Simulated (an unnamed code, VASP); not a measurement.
# ZrSeS: VASP beside the unnamed code, part 2 of 2

Aim: how closely do two programs agree when they are given the same cell, functional and k mesh? Of the first pair: The structure shown is the start of the unnamed-code relaxation below; VASP solves that cell, so the two are compared at the walk's first step.

VASP 6.6.1 and the unnamed code.

So far: The starting structure; the unnamed code: relaxation, PBEsol with D3(BJ); VASP: single point, PBEsol with D3(BJ), start cell, pair 1.

## 3. VASP: single point, PBEsol with D3(BJ), start cell, pair 1 (continued)

Level of this step: PBEsol with D3(BJ); plane waves and PAW (Zr_sv, S, Se) (VASP).

Numbers of over 12 decimals in the logs are rounded to 6 here.

OUTCAR, selected parts (step 3):

```text
ion  position               nearest neighbor table
   1  0.000  0.000  0.500-   2 2.63   3 2.63   2 2.63   3 2.63   3 2.63   2 2.63
   2  0.333  0.667  0.545-   1 2.63   1 2.63   1 2.63
   3  0.667  0.333  0.455-   1 2.63   1 2.63   1 2.63

  LATTYP: Found a hexagonal cell.
 ALAT       =     3.7350000000
 C/A-ratio  =     8.8888888889

 Subroutine GETGRP returns: Found  6 space group operations
 (whereof  6 operations were pure point group operations)

The static configuration has the point symmetry C_3v.

 Found      7 irreducible k-points:

   k-points           NKPTS =      7   k-points in BZ     NKDIM =      7   number of bands    NBANDS=     18

   dimension x,y,z NGX =    24 NGY =   24 NGZ =  224
   dimension x,y,z NGXF=    48 NGYF=   48 NGZF=  448

   ENCUT  =  400.0 eV  29.40 Ry    5.42 a.u.   6.09  6.09 54.14*2*pi/ulx,y,z

   NELECT =      24.0000    total number of electrons

 k-points in reciprocal lattice and weights: Automatic mesh
   0.00000000  0.00000000  0.00000000       0.028
   0.16666667  0.00000000  0.00000000       0.167
   0.33333333  0.00000000  0.00000000       0.167
   0.50000000  0.00000000  0.00000000       0.083
   0.16666667  0.16666667  0.00000000       0.167
   0.33333333  0.16666667  0.00000000       0.333
   0.33333333  0.33333333  0.00000000       0.056

 dipolmoment           0.000000      0.000000      0.039573 electrons x Angstroem

 average (electrostatic) potential at core
       1 -88.0114       2 -94.6194       3 -61.3883

 E-fermi :  -3.7980

 k-point     1 :       0.0000    0.0000    0.0000
  band No.  band energies     occupation
    ...
      8      -6.7971      2.00000
      9      -6.7971      2.00000
     10      -5.1330      2.00000
     11      -4.1881      2.00000
     12      -4.1881      2.00000
     13      -2.8473      0.00000
     14      -2.8473      0.00000
     15      -2.0404      0.00000
     16       0.7699      0.00000
     17       0.7699      0.00000
    ...

 k-point     2 :       0.1667    0.0000    0.0000
  band No.  band energies     occupation
    ...
      8      -7.2646      2.00000
      9      -6.6591      2.00000
     10      -5.6950      2.00000
     11      -4.8190      2.00000
     12      -4.7114      2.00000
     13      -2.8445      0.00000
     14      -2.1001      0.00000
     15      -1.6218      0.00000
     16      -0.1270      0.00000
     17       0.6349      0.00000
    ...

 k-point     3 :       0.3333    0.0000    0.0000
  band No.  band energies     occupation
    ...
      8      -7.3230      2.00000
      9      -6.7017      2.00000
     10      -6.5595      2.00000
     11      -5.2223      2.00000
     12      -5.1103      2.00000
     13      -3.2283      0.00000
     14      -1.4497      0.00000
     15      -1.1355      0.00000
     16       0.5341      0.00000
     17       0.8231      0.00000
    ...

 Edisp (eV)   -0.62648

  Total      -1.40938    -1.40939    -0.34687    -0.00000     0.00000     0.00000
  in kB      -5.62976    -5.62977    -1.38556    -0.00000     0.00000     0.00000
  external pressure =       -4.22 kB  Pullay stress =        0.00 kB

  energy-cutoff  :      400.00
  volume of cell :      401.10
      direct lattice vectors                 reciprocal lattice vectors
     3.735000000  0.000000000  0.000000000     0.267737617  0.154578380  0.000000000
    -1.867500000  3.234605000  0.000000000     0.000000000  0.309156759  0.000000000
     0.000000000  0.000000000 33.200000000     0.000000000  0.000000000  0.030120482

 POSITION                                       TOTAL-FORCE (eV/Angst)
 -----------------------------------------------------------------------------------
      0.00000      0.00000     16.60000        -0.000000      0.000000      1.755655
      0.00000      2.15640     18.10000         0.000000     -0.000000     -0.978635
      1.86750      1.07820     15.10000        -0.000000      0.000000     -0.777020
 -----------------------------------------------------------------------------------
    total drift:                               -0.000000      0.000058      0.000518

  FREE ENERGIE OF THE ION-ELECTRON SYSTEM (eV)
  ---------------------------------------------------
  free  energy   TOTEN  =       -22.1311953606 eV

  energy  without entropy=      -22.1311953603  energy(sigma->0) =      -22.13119536

 vacuum level on the upper side and lower side of the slab         2.161         1.568

 total charge
# of ion       s       p       d       tot
------------------------------------------
    1        2.173   6.014   1.454   9.640
    2        1.340   2.356   0.000   3.696
    3        1.460   2.443   0.030   3.933
--------------------------------------------------
tot          4.973  10.812   1.484  17.269

[... 3 further parts left out ...]
```

## 4. Side by side

Known differences besides the potentials themselves: the unnamed code cuts the interaction across the vacuum, VASP repeats the sheet with a dipole correction (LDIPOL); the data sets hold 34 valence electrons in the unnamed code (on its PAW soft_1 files) and 24 in VASP; the cutoff is 420 eV in the unnamed code and 400 eV in VASP; the unnamed code makes its cores anew for this functional, VASP keeps those of its PBE data sets. Total energies have different zeros and are not compared.

Forces (eV/Å; atoms numbered as in POSCAR):

```
atom       unnamed x, y, z          VASP x, y, z
 Zr1   0.000, 0.000, 1.741   0.000, 0.000, 1.756
  S2  0.000, 0.000, -0.995  0.000, 0.000, -0.979
 Se3  0.000, 0.000, -0.746  0.000, 0.000, -0.777
```

The forces differ by 13 meV/Å r.m.s., which is 1.7 % of the r.m.s. force of 0.718 eV/Å (both taken over all components). Where the cell holds vacuum, a pressure given here is an average over it and none of the material.

## 5. The unnamed code: relaxation, PBEsol with D3(BJ)

This run makes the geometry at which the two programs are then compared.

The structure compared here is the end of the unnamed-code relaxation.

This is the run of step 2 again, met here at its other cell.

## 6. VASP: single point, PBEsol with D3(BJ), relaxed cell, pair 2

The same cell, functional, mesh and smearing now go to VASP, with its own data sets.

INCAR reads:

```
SYSTEM = ZrSeS
PREC = Accurate
ENCUT = 400
EDIFF = 1E-06
NELM = 120
ISMEAR = -1
SIGMA = 0.02
LREAL = .FALSE.
ALGO = Normal
GGA = PS
IVDW = 12
NBANDS = 18
LASPH = .TRUE.
LORBIT = 11
LWAVE = .FALSE.
LCHARG = .FALSE.
ISIF = 2
LDIPOL = .TRUE.
IDIPOL = 3
DIPOL = 0.5 0.5 0.5
LVHAR = .TRUE.
GGA_COMPAT = .FALSE.
EFERMI = MIDGAP
NELMDL = -8
KPAR = 2
```

POSCAR reads:

```
ZrSeS
1.0
    3.6593573383      0.0000000000      0.0000000000
   -1.8296786691      3.1690964165      0.0000000000
    0.0000000000      0.0000000000     33.2000000000
Zr S Se
1 1 1
Direct
    0.0000000000      0.0000000000      0.5023890186
    0.3333333333      0.6666666667      0.5445482339
    0.6666666667      0.3333333333      0.4530627474
```

KPOINTS reads:

```
Automatic mesh
0
Gamma
6 6 1
0 0 0
```

PAW data sets: Zr_sv, S and Se (PBE family, release 64).

Run with:

```
$ mpirun -np 2 vasp_std
```

What it wrote:

```text
[banner, memory and clock lines left out]
running    2 mpi-ranks, on    1 nodes
[...]
[... a notice as in an earlier step ...]

 LDA part: xc-table for (Slater+PW92), standard interpolation
 POSCAR, INCAR and KPOINTS ok, starting setup
[...]
entering main loop
       N       E                     dE             d eps       ncg     rms          rms(c)
DAV:   1     0.147519667174E+03    0.14752E+03   -0.90329E+03   332   0.781E+02
DAV:   2    -0.370756273399E+01   -0.15123E+03   -0.14538E+03   350   0.196E+02
DAV:   3    -0.230119953798E+02   -0.19304E+02   -0.19271E+02   464   0.627E+01
DAV:   4    -0.233513006724E+02   -0.33931E+00   -0.33850E+00   380   0.864E+00
[...]
DAV:  24    -0.216152312002E+02   -0.14611E-05   -0.21239E-08   216   0.577E-04    0.217E-04
DAV:  25    -0.216152346559E+02   -0.34557E-05   -0.98822E-08   246   0.732E-04    0.104E-04
DAV:  26    -0.216152354463E+02   -0.79041E-06   -0.19086E-08   224   0.354E-04
   1 F= -.22267054E+02 E0= -.22267053E+02  d E =-.453780E-06
```

OUTCAR, selected parts (step 6):

```text
 Edisp (eV)   -0.65182

  Total       0.01868     0.01868     0.02142     0.00000     0.00000    -0.00000
  in kB       0.07774     0.07774     0.08913     0.00000     0.00000    -0.00000
  external pressure =        0.08 kB  Pullay stress =        0.00 kB

 POSITION                                       TOTAL-FORCE (eV/Angst)
 -----------------------------------------------------------------------------------
      0.00000      0.00000     16.67932        -0.000000     -0.000000      0.006005
     -0.00000      2.11273     18.07900        -0.000000      0.000000      0.018956
      1.82968      1.05637     15.04168         0.000000     -0.000000     -0.024961
 -----------------------------------------------------------------------------------
    total drift:                               -0.000000     -0.000000     -0.000029

  FREE ENERGIE OF THE ION-ELECTRON SYSTEM (eV)
  ---------------------------------------------------
  free  energy   TOTEN  =       -22.2670536434 eV

  energy  without entropy=      -22.2670531896  energy(sigma->0) =      -22.26705342

[... 1 part as in an earlier step ...]

[... 2 further parts left out ...]
[key lines of the parts left out:]
E-fermi :  -3.5564
```

## 7. Side by side

What differs besides the data sets and the points named for the pairs above, as far as they apply: the data sets hold 34 valence electrons in the unnamed code (on its PAW soft_1 files) and 24 in VASP. Total energies have different zeros and are not compared.

The two programs side by side:

```
              quantity  unnamed  VASP  difference
gap on the k mesh (eV)   0.480  0.478      +0.002
```

The largest component of a force difference here is 28 meV/Å. A gap on the mesh is an upper bound, since the band edges may lie between its points. Where the cell holds vacuum, a pressure given here is an average over it and none of the material.

## 8. Outcome

| Quantity | Value |
| --- | --- |
| r.m.s. force difference (single point, PBEsol with D3(BJ), start cell, pair 1) | 1.7 % of the r.m.s. force |
| difference in gap on the k mesh (single point, PBEsol with D3(BJ), relaxed cell, pair 2) | 0.0023 eV |
| r.m.s. force difference (single point, PBEsol with D3(BJ), relaxed cell, pair 2) | 12 meV/Å |

**Reading.** The r.m.s. force difference is 12 meV/Å (single point, PBEsol with D3(BJ), relaxed cell, pair 2), at about the 12 meV/Å picked in this series as the mark of a large difference. The data sets hold unlike numbers of valence electrons (34 in the unnamed code and 24 in VASP), so part of the differences may come from the potentials. Such differences can come from data sets, numerical settings and the points named under the comparisons, not from the functional's error against experiment.

[Lines on the potential files, build, host, timing and source positions are cut from VASP's logs without a mark.]

[Logs are printed without paths, hosts, clocks, repeated set-up lines and the standing remarks that a program may print on its own settings, such as how far it seeks lower states.]

[Hosts, paths, dates, database ids (printed as entryN), source tags and the programs' standing remarks are cut or masked in the printed files.]

[VASP runs that did not converge can be left out without a line of their own.]
